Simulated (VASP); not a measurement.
# ScZn (R-3m) in VASP: a series of runs

Runs on ScZn. Level: PBE. Tasks: single point, relaxation of cell and atoms.

Everything below comes from runs of VASP 6.6.1. Logs are shortened: lines on timing, memory, paths and dates and some standing lists are left out, and cuts for length are marked.

### Step 1. The cell of the first run

It takes space group R-3m (No. 166, trigonal). Conventional cell: a = 3.304 Å, b = 3.304 Å, c = 13.017 Å, α = 90.00°, β = 90.00°, γ = 120.00°. Sc (site symmetry -3m) has 6 Zn at 2.89 Å and 6 Sc at 3.30 Å within 3.8 Å. Within 3.8 Å of Zn (site symmetry -3m) lie 6 Sc at 2.89 Å and 6 Zn at 3.30 Å.

### Step 2. Single point, PBE

INCAR

```
SYSTEM = ScZn
PREC = Accurate ; ENCUT = 500
EDIFF = 1E-6 ; ISMEAR = 0
SIGMA = 0.1 ; LREAL = .FALSE.
LASPH = .TRUE. ; NELM = 120
ALGO = Normal ; ISIF = 2
LWAVE = .FALSE. ; LCHARG = .FALSE.
GGA = PE ; NBANDS = 18
GGA_COMPAT = .FALSE.
```

KPOINTS

```
Automatic mesh
0
G
  6 6 6
  0 0 0
```

POSCAR

```
ScZn
1.0
    1.6521525767      0.9538707349      4.3391131063
   -1.6521525767      0.9538707349      4.3391131063
    0.0000000000     -1.9077414698      4.3391131063
Sc Zn
1 1
Direct
    0.0000000000      0.0000000000      0.0000000000
    0.5000000000      0.5000000000      0.5000000000
```

Potentials or basis: VASP PAW PBE potentials, release 64 (Sc_sv, Zn).

Launch:

```sh
$ cat potpaw_PBE.64/Sc_sv/POTCAR potpaw_PBE.64/Zn/POTCAR > POTCAR
$ mpirun -np 1 vasp_std > vasp.out
```

OUTCAR:

```text
SYSTEM = ScZn
   PREC = Accurate
   ENCUT = 500
   EDIFF = 1E-6
   ISMEAR = 0
   LREAL = .FALSE.
   LASPH = .TRUE.
   NELM = 120
   ISIF = 2
   GGA = PE

 ion  position               nearest neighbor table
   1  0.000  0.000  0.000-   2 2.89   2 2.89   2 2.89   2 2.89   2 2.89   2 2.89
   2  0.500  0.500  0.500-   1 2.89   1 2.89   1 2.89   1 2.89   1 2.89   1 2.89

  LATTYP: Found a trigonal (rhomboedric) cell.
 ALAT       =     4.7399768000
 COS(alpha) =     0.7570158934

  Lattice vectors:

 A1 = (   1.6521525767,   0.9538707349,   4.3391131063)
 A2 = (  -1.6521525767,   0.9538707349,   4.3391131063)
 A3 = (   0.0000000000,  -1.9077414698,   4.3391131063)

Analysis of symmetry for initial positions (statically):
=====================================================================
 Subroutine PRICEL returns:
 Original cell was already a primitive cell.

 Routine SETGRP: Setting up the symmetry group for a
 trigonal (rhombohedral) supercell.

 Subroutine GETGRP returns: Found 12 space group operations
 (whereof 12 operations were pure point group operations)
 out of a pool of 12 trial point group operations.

The static configuration has the point symmetry D_3d.

Analysis of symmetry for dynamics (positions and initial velocities):
=====================================================================
 Subroutine PRICEL returns:
 Original cell was already a primitive cell.

 Routine SETGRP: Setting up the symmetry group for a
 trigonal (rhombohedral) supercell.

 Subroutine GETGRP returns: Found 12 space group operations
 (whereof 12 operations were pure point group operations)
 out of a pool of 12 trial point group operations.

The dynamic configuration has the point symmetry D_3d.

 Subroutine INISYM returns: Found 12 space group operations
 (whereof 12 operations are pure point group operations),
 and found     1 'primitive' translations

----------------------------------------------------------------------------------------

                                     Primitive cell

  volume of cell :      41.0291

  direct lattice vectors                    reciprocal lattice vectors
     1.652152577  0.953870735  4.339113106     0.302635487  0.174726680  0.076820614
    -1.652152577  0.953870735  4.339113106    -0.302635487  0.174726680  0.076820614
     0.000000000 -1.907741470  4.339113106     0.000000000 -0.349453360  0.076820614

  length of vectors
     4.739976800  4.739976800  4.739976800     0.357797509  0.357797509  0.357797509

  position of ions in fractional coordinates (direct lattice)
     0.000000000  0.000000000  0.000000000
     0.500000000  0.500000000  0.500000000

  ion indices of the primitive-cell ions
   primitive index   ion index
                 1           1
                 2           2

----------------------------------------------------------------------------------------

 KPOINTS: Automatic mesh

Automatic generation of k-mesh.
 Grid dimensions read from file:
 generate k-points for:    6    6    6

 Generating k-lattice:

  Cartesian coordinates                     Fractional coordinates (reciprocal lattice)
     0.050439248  0.029121113  0.012803436     0.166666667 -0.000000000  0.000000000
    -0.050439248  0.029121113  0.012803436    -0.000000000  0.166666667  0.000000000
     0.000000000 -0.058242227  0.012803436     0.000000000  0.000000000  0.166666667

  Length of vectors
     0.059632918  0.059632918  0.059632918

  Shift w.r.t. Gamma in fractional coordinates (k-lattice)
     0.000000000  0.000000000  0.000000000

 Subroutine IBZKPT returns following result:
 ===========================================

 Found     32 irreducible k-points:

 Following reciprocal coordinates:
            Coordinates               Weight
  0.000000  0.000000  0.000000      1.000000
  0.166667 -0.000000  0.000000      6.000000
  0.333333 -0.000000 -0.000000      6.000000
  0.500000  0.000000  0.000000      3.000000
  0.166667  0.166667  0.000000      6.000000
  0.333333  0.166667  0.000000     12.000000
[... 16 lines left out ...]
  0.500000  0.500000  0.166667      6.000000
 -0.333333  0.500000  0.166667     12.000000
 [... further k-points ...]
   k-points           NKPTS =     32   k-points in BZ     NKDIM =     32   number of bands    NBANDS=     18
   number of dos      NEDOS =    301   number of ions     NIONS =      2
   total plane-waves  NPLWV =  46656
   dimension x,y,z NGX =    36 NGY =   36 NGZ =   36
   dimension x,y,z NGXF=    72 NGYF=   72 NGZF=   72
   ions per type =               1   1
   NGX,Y,Z   is equivalent  to a cutoff of  12.63, 12.63, 12.63 a.u.
   NGXF,Y,Z  is equivalent  to a cutoff of  25.25, 25.25, 25.25 a.u.
 SYSTEM =  ScZn
   PREC   = accura    normal or accurate (medium, high low for compatibility)
   ISTART =      0    job   : 0-new  1-cont  2-samecut
   ICHARG =      2    charge: 1-file 2-atom 10-const
   ISPIN  =      1    spin polarized calculation?
   LNONCOLLINEAR =      F non collinear calculations
   LSORBIT =      F    spin-orbit coupling
   LASPH  =      T    aspherical Exc in radial PAW
   ENCUT  =  500.0 eV  36.75 Ry    6.06 a.u.   8.64  8.64  8.64*2*pi/ulx,y,z
   NELM   =    120;   NELMIN=  2; NELMDL= -5     # of ELM steps
   EDIFF  = 0.1E-05   stopping-criterion for ELM
   LREAL  =      F    real-space projection
   EDIFFG = 0.1E-04   stopping-criterion for IOM
   NSW    =      0    number of steps for IOM
   IBRION =     -1    ionic relax: 0-MD 1-quasi-New 2-CG
   NFREE  =      0    steps in history (QN), initial steepest desc. (CG)
   ISIF   =      2    stress and relaxation
   ISYM   =      2    0-nonsym 1-usesym 2-fastsym
   POTIM  = 0.5000    time-step for ionic-motion
   TEBEG  =    0.0;   TEEND  =   0.0 temperature during run
   PSTRESS=    0.0 pullay stress
   NELECT =      23.0000    total number of electrons
   NUPDOWN=      -1.0000    fix difference up-down
   EMIN   =  10.00;   EMAX   =-10.00  energy-range for DOS
   EFERMI =   0.00;   METHOD = LEGACY
   ISMEAR =     0;   SIGMA  =   0.10  broadening in eV -4-tet -1-fermi 0-gaus
   EFERMI_NEDOS =   21; number of points for ismear=-14 and -15
   IALGO  =     38    algorithm
   IMIX   =      4    mixing-type and parameters
     AMIX     =   0.40;   BMIX     =  1.00
     AMIX_MAG =   1.60;   BMIX_MAG =  1.00
  volume/ion in A,a.u.               =      20.51       138.44
  Fermi-wavevector in a.u.,A,eV,Ry     =   1.349854  2.550854 24.791256  1.822106
  Thomas-Fermi vector in A             =   2.477407
   LORBIT       =      0    0 simple, 1 ext, 2 COOP (PROOUT), +10 PAW based schemes
   GGA     = PE    functional components
   LHFCALC =     F    Hartree Fock is set to
   AEXX    =    0.0000 exact exchange contribution
   IVDW    =     0    specifies the selected vdW correction
   LEPSILON=     F    determine dielectric tensor
   LRPA    =     F    only Hartree local field effects (RPA)
 non-spin polarized calculation
 Gauss-broadening in eV      SIGMA  =   0.10
  energy-cutoff  :      500.00
  volume of cell :       41.03
 maximum number of plane-waves:      1058
 NGX is ok and might be reduce to    36
   NGX = 17   NGY = 17   NGZ = 17

 number of electron      22.9999995 magnetization

 Free energy of the ion-electron system (eV)
  ---------------------------------------------------
  ext. energy  EPLUGINS =         0.00000000
  ---------------------------------------------------
  free energy    TOTEN  =        -7.68697044 eV

  energy without entropy =       -7.67251515  energy(sigma->0) =       -7.67974279

 E-fermi :   2.9709     XC(G=0): -10.3690

 val. band max:        2.9691163721   @ k =   0.5000   0.1667   0.1667
 cond. band min:       2.9824514616   @ k =  -0.1667   0.3333   0.1667
 fundamental gap:      0.0133350895
 Fermi energy:         2.9709376850

 k-point     1 :       0.0000    0.0000    0.0000
  band No.  band energies     occupation
      1     -46.5806      2.00000
      2     -25.2820      2.00000
      3     -25.0277      2.00000
      4     -25.0277      2.00000
      5      -4.1773      2.00000
      6      -3.9447      2.00000
[... 10 lines left out ...]
     17       9.8574      0.00000
     18      13.1427      0.00000

 k-point     2 :       0.1667   -0.0000    0.0000
  band No.  band energies     occupation
      1     -46.5721      2.00000
      2     -25.2728      2.00000
      3     -25.0963      2.00000
      4     -25.0436      2.00000
      5      -3.9336      2.00000
      6      -3.8735      2.00000
[... 10 lines left out ...]
     17       9.8539      0.00000
     18      10.6468      0.00000

 k-point     3 :       0.3333   -0.0000   -0.0000
  band No.  band energies     occupation
      1     -46.5551      2.00000
      2     -25.2544      2.00000
      3     -25.2307      2.00000
      4     -25.0752      2.00000
      5      -3.9657      2.00000
      6      -3.8723      2.00000
[... 10 lines left out ...]
     17       8.7598      0.00000
     18      10.8827      0.00000

 k-point     4 :       0.5000    0.0000    0.0000
  band No.  band energies     occupation
      1     -46.5466      2.00000
      2     -25.2972      2.00000
      3     -25.2448      2.00000
      4     -25.0910      2.00000
      5      -3.9952      2.00000
      6      -3.9073      2.00000
[... 375 lines left out ...]
      4     -25.1262      2.00000
      5      -3.9445      2.00000
      6      -3.9072      2.00000
[... 10 lines left out ...]
     17       8.1941      0.00000
     18       9.1171      0.00000

 k-point    23 :       0.5000    0.5000    0.1667
  band No.  band energies     occupation
      1     -46.5550      2.00000
      2     -25.2584      2.00000
      3     -25.2295      2.00000
      4     -25.0755      2.00000
      5      -3.9974      2.00000
      6      -3.9286      2.00000
[... 10 lines left out ...]
     17       8.2260      0.00000
     18      10.2022      0.00000

 k-point    24 :      -0.3333    0.5000    0.1667
  band No.  band energies     occupation
      1     -46.5466      2.00000
      2     -25.2611      2.00000
      3     -25.2468      2.00000
      4     -25.1265      2.00000
      5      -3.9776      2.00000
      6      -3.9194      2.00000
[... 10 lines left out ...]
     17       7.4193      0.00000
     18       8.0230      0.00000

 [... further k-points ...]

------------------------ aborting loop because EDIFF is reached ----------------------------------------

  FORCE on cell =-STRESS in cart. coord.  units (eV):
  Direction    XX          YY          ZZ          XY          YZ          ZX
  --------------------------------------------------------------------------------------
  -------------------------------------------------------------------------------------
  Total       -0.0268282     -0.0268282      0.0924445      0.0000000     -0.0000000      0.0000000
  in kB       -1.0476366     -1.0476366      3.6099364      0.0000000     -0.0000000      0.0000000
  external PRESSURE =       0.5048877 kB  Pullay stress =       0.0000000 kB

 VOLUME and BASIS-vectors are now :
 -----------------------------------------------------------------------------
  energy-cutoff  :      500.00
  volume of cell :       41.03
      direct lattice vectors                 reciprocal lattice vectors
     1.652152577  0.953870735  4.339113106     0.302635487  0.174726680  0.076820614
    -1.652152577  0.953870735  4.339113106    -0.302635487  0.174726680  0.076820614
     0.000000000 -1.907741470  4.339113106     0.000000000 -0.349453360  0.076820614

 POSITION                                       TOTAL-FORCE (eV/Angst)
 -----------------------------------------------------------------------------------
      0.00000      0.00000      0.00000         0.000000      0.000000     -0.000000
      0.00000      0.00000      6.50867        -0.000000     -0.000000      0.000000
 -----------------------------------------------------------------------------------
    total drift:                                0.000000     -0.000000      0.000000

  FREE ENERGIE OF THE ION-ELECTRON SYSTEM (eV)
  ---------------------------------------------------
  free  energy   TOTEN  =        -7.6869704370 eV

  energy  without entropy=       -7.6725151454  energy(sigma->0) =       -7.67974279
```

Run time: 26 s. Hardware: 1 thread of Intel Xeon 8481C, shared host; peak memory 0.21 GiB.

What came out:

- Free energy: -7.6870 eV
- Pressure: 0.1 GPa
- Band gap on the k mesh: zero (an odd number of electrons rules out a gap without spin polarisation)

Levels at points of the mesh, in eV from the Fermi level:
| k point | band 9 | band 10 | band 11 | band 12 | band 13 | band 14 |
| --- | --- | --- | --- | --- | --- | --- |
| (0.00, 0.00, 0.00) | -6.72 | -6.72 | -0.46 | 0.97 | 1.79 | 1.79 |
| (0.50, 0.00, 0.00) | -6.57 | -2.42 | -2.36 | -0.91 | 0.94 | 1.74 |
| (0.50, 0.50, 0.00) | -6.57 | -3.10 | -1.12 | -0.24 | 1.26 | 2.10 |
| (0.50, 0.50, 0.50) | -6.69 | -5.58 | -3.87 | 1.40 | 1.59 | 1.59 |

Caveat: the k points lie up to 0.37 Å⁻¹ apart, too coarse for converged energies and pressures of a metal.

### Step 3. Single point, PBE, collinear spin

INCAR

```
ALGO = Normal
EDIFF = 1E-6
ENCUT = 500
GGA = PE
GGA_COMPAT = False
ISIF = 2
ISMEAR = 0
ISPIN = 2
LASPH = True
LCHARG = False
LMAXMIX = 4
LORBIT = 11
LREAL = False
LWAVE = False
MAGMOM = 1 0
NBANDS = 22
NELM = 200
PREC = Accurate
SIGMA = 0.1
```

KPOINTS

```
k-points
0
Gamma
  6 6 6
```

POSCAR is that of step 2.

Potentials or basis: VASP PAW PBE potentials, release 64 (Sc_sv, Zn).

Launch:

```sh
$ cat potpaw_PBE.64/Sc_sv/POTCAR potpaw_PBE.64/Zn/POTCAR > POTCAR
$ mpirun -np 1 vasp_std > vasp.out
```

Run time: 99 s. Hardware: 1 thread of Intel Xeon (Emerald Rapids), shared host; peak memory 0.26 GiB.

It converged, with:

| Property | Result |
| --- | --- |
| Free energy | -7.6870 eV |
| Pressure | 0.1 GPa |
| Net moment | 0.00 μB per cell |
| Valence electrons inside the program's atomic spheres | Sc 9.35; Zn 10.77 |

Stress tensor (GPa, compression positive):
```
-0.10  0.00  0.00
 0.00 -0.10  0.00
 0.00  0.00  0.37
```

Levels at points of the mesh, in eV from the Fermi level:
Spin up:
| k point | band 7 | band 8 | band 9 | band 10 | band 11 | band 12 | band 13 | band 14 | band 15 | band 16 |
| --- | --- | --- | --- | --- | --- | --- | --- | --- | --- | --- |
| (0.00, 0.00, 0.00) | -6.83 | -6.83 | -6.72 | -6.72 | -0.46 | 0.97 | 1.79 | 1.79 | 2.82 | 2.82 |
| (0.50, 0.00, 0.00) | -6.74 | -6.72 | -6.57 | -2.42 | -2.36 | -0.91 | 0.94 | 1.74 | 3.76 | 4.62 |
| (0.50, 0.50, 0.00) | -6.78 | -6.76 | -6.57 | -3.10 | -1.12 | -0.24 | 1.26 | 2.10 | 2.55 | 3.77 |
| (0.50, 0.50, 0.50) | -6.80 | -6.69 | -6.69 | -5.58 | -3.87 | 1.40 | 1.59 | 1.59 | 2.75 | 2.75 |
Spin down:
| k point | band 8 | band 9 | band 10 | band 11 | band 12 | band 13 | band 14 | band 15 |
| --- | --- | --- | --- | --- | --- | --- | --- | --- |
| (0.00, 0.00, 0.00) | -6.83 | -6.72 | -6.72 | -0.46 | 0.97 | 1.79 | 1.79 | 2.82 |
| (0.50, 0.00, 0.00) | -6.72 | -6.57 | -2.42 | -2.36 | -0.91 | 0.94 | 1.74 | 3.76 |
| (0.50, 0.50, 0.00) | -6.76 | -6.57 | -3.10 | -1.12 | -0.24 | 1.26 | 2.10 | 2.55 |
| (0.50, 0.50, 0.50) | -6.69 | -6.69 | -5.58 | -3.87 | 1.40 | 1.59 | 1.59 | 2.75 |

Caveat: the k points lie up to 0.37 Å⁻¹ apart.

### Step 4. Single point, PBE

This run uses another cell than the first one, of 20.30 Å³/atom.

INCAR

```
PREC = Accurate ; ENCUT = 500
EDIFF = 1E-6 ; ISMEAR = 0
SIGMA = 0.1 ; LREAL = F
LASPH = T ; NELM = 120
ALGO = Normal ; ISIF = 2
LWAVE = F ; LCHARG = F
GGA = PE ; NBANDS = 18
GGA_COMPAT = F
```

KPOINTS

```
regular mesh
0
Gamma
  6 6 6
```

POSCAR

```
ScZn
1.0
    1.6992309325      0.9810514363      4.0595514161
   -1.6992309325      0.9810514363      4.0595514161
    0.0000000000     -1.9621028726      4.0595514161
Sc Zn
1 1
Direct
    0.0000000000      0.0000000000      0.0000000000
    0.5000000000      0.5000000000      0.5000000000
```

Launch:

```sh
$ cat potpaw_PBE.64/Sc_sv/POTCAR potpaw_PBE.64/Zn/POTCAR > POTCAR
$ mpirun -np 1 vasp_std > vasp.out
```

It took 28 s on 1 thread of Intel Xeon 8481C, shared host; peak memory 0.21 GiB.

It converged, with:

- Free energy: -7.6491 eV
- Pressure: 1.5 GPa
- Band gap on the k mesh: zero (an odd number of electrons rules out a gap without spin polarisation)

Stress tensor (GPa, compression positive):
```
0.26 0.00 0.00
0.00 0.26 0.00
0.00 0.00 3.99
```

Levels at points of the mesh, in eV from the Fermi level:
```
           k point  band 9  band 10  band 11  band 12  band 13  band 14
(0.00, 0.00, 0.00)   -6.85    -6.85    -0.03     1.78     1.78     1.92
(0.50, 0.00, 0.00)   -6.69    -2.67    -2.56    -0.80     1.24     1.38
(0.50, 0.50, 0.00)   -6.69    -3.38    -1.19    -0.07     1.41     2.29
(0.50, 0.50, 0.50)   -6.81    -5.31    -3.68     1.42     1.42     1.83
```

Caveat: the k points lie up to 0.37 Å⁻¹ apart, too coarse for converged energies and pressures of a metal.

### Step 5. Relaxation of cell and atoms, PBE

This run uses another cell than the first one, of 20.30 Å³/atom.

INCAR

```
SYSTEM = ScZn
PREC = Accurate
ENCUT = 500
EDIFF = 1E-7
ISMEAR = 0
SIGMA = 0.1
LREAL = .False.
LASPH = .True.
NELM = 120
ALGO = Normal
ISIF = 3
LWAVE = .False.
LCHARG = .False.
GGA = PE
IBRION = 2
NSW = 90
EDIFFG = -0.04
GGA_COMPAT = .False.
NELMIN = 4
```

KPOINTS

```
regular mesh
0
Gamma
  6 6 6
  0 0 0
```

POSCAR is that of step 4.

Launch:

```sh
$ cat potpaw_PBE.64/Sc_sv/POTCAR potpaw_PBE.64/Zn/POTCAR > POTCAR
$ mpirun -np 1 vasp_std > vasp.out
```

Wall time 2.7 min (1 thread of Intel Xeon 8481C, shared host); peak memory 0.21 GiB.

Results (log left out):

| Quantity | Value |
| --- | --- |
| Free energy | -7.6868 eV |
| Relaxed volume | 20.51 Å³/atom |
| Relaxed cell | a = 4.757 Å, b = 4.757 Å, c = 4.757 Å, α = 40.54°, β = 40.54°, γ = 40.54° |
| Space group after relaxing (to 0.1 Å) | R-3m (No. 166) |
| Energy gained by relaxing | 18.8 meV/atom |
| Ionic steps | 9 |
| Pressure after relaxing | 0.0 GPa |
| Band gap on the k mesh | zero (an odd number of electrons rules out a gap without spin polarisation) |

The path:
```tsv
step	energy change (eV)	largest force (eV/Å)	pressure (GPa)	volume (Å³)
1	0.0000	0.0000	1.55	40.60
2	-0.0161	0.0000	-0.43	41.76
3	-0.0175	0.0000	-1.29	42.32
4	-0.0297	0.0000	-0.97	41.92
5	-0.0368	0.0000	-0.58	41.41
6	-0.0371	0.0000	-0.45	41.28
7	-0.0371	0.0000	-0.49	41.31
8	-0.0374	0.0000	0.30	40.82
9	-0.0376	0.0000	-0.02	41.02
```

Final structure:
```cif
data_structure
_symmetry_space_group_name_H-M 'P 1'
_symmetry_Int_Tables_number 1
_cell_length_a 4.7571
_cell_length_b 4.7571
_cell_length_c 4.7571
_cell_angle_alpha 40.539
_cell_angle_beta 40.539
_cell_angle_gamma 40.539
_cell_volume 41.02
loop_
_atom_site_label
_atom_site_type_symbol
_atom_site_fract_x
_atom_site_fract_y
_atom_site_fract_z
_atom_site_occupancy
Sc1 Sc 0.00000 0.00000 0.00000 1
Zn1 Zn 0.50000 0.50000 0.50000 1
```

Levels at points of the mesh, in eV from the Fermi level:
| k point | band 9 | band 10 | band 11 | band 12 | band 13 | band 14 |
| --- | --- | --- | --- | --- | --- | --- |
| (0.00, 0.00, 0.00) | -6.72 | -6.72 | -0.49 | 0.90 | 1.79 | 1.79 |
| (0.50, 0.00, 0.00) | -6.56 | -2.42 | -2.34 | -0.93 | 0.92 | 1.76 |
| (0.50, 0.50, 0.00) | -6.56 | -3.08 | -1.12 | -0.26 | 1.25 | 2.08 |
| (0.50, 0.50, 0.50) | -6.69 | -5.60 | -3.89 | 1.36 | 1.59 | 1.59 |

Caveat: the k points lie up to 0.38 Å⁻¹ apart in the final cell, too coarse for converged energies and pressures of a metal.

### Step 6. The runs side by side

```csv
task,spin,cell,gap on the mesh (eV),pressure (GPa)
single point,off,"a = 4.740 Å, angles 40.8°, 2 atoms",none,0.1
single point,collinear,"a = 4.740 Å, angles 40.8°, 2 atoms",none,0.1
single point,off,"a = 4.509 Å, angles 44.3°, 2 atoms",none,1.5
relaxation of cell and atoms,off,"relaxed from a = 4.509 Å, angles 44.3°, 2 atoms",none,0.0
```

Alike in all rows: level PBE; potentials or basis VASP PAW PBE potentials, release 64 (Sc_sv, Zn); k mesh 6 × 6 × 6; cutoff (eV) 500; smearing gaussian 0.1 eV.

Caveats: all runs use coarse meshes.

Total energies depend on the potentials used, so only differences within one code and one set of settings carry meaning.

The gap in the log of VASP goes by the Fermi energy; the results here count the filled bands.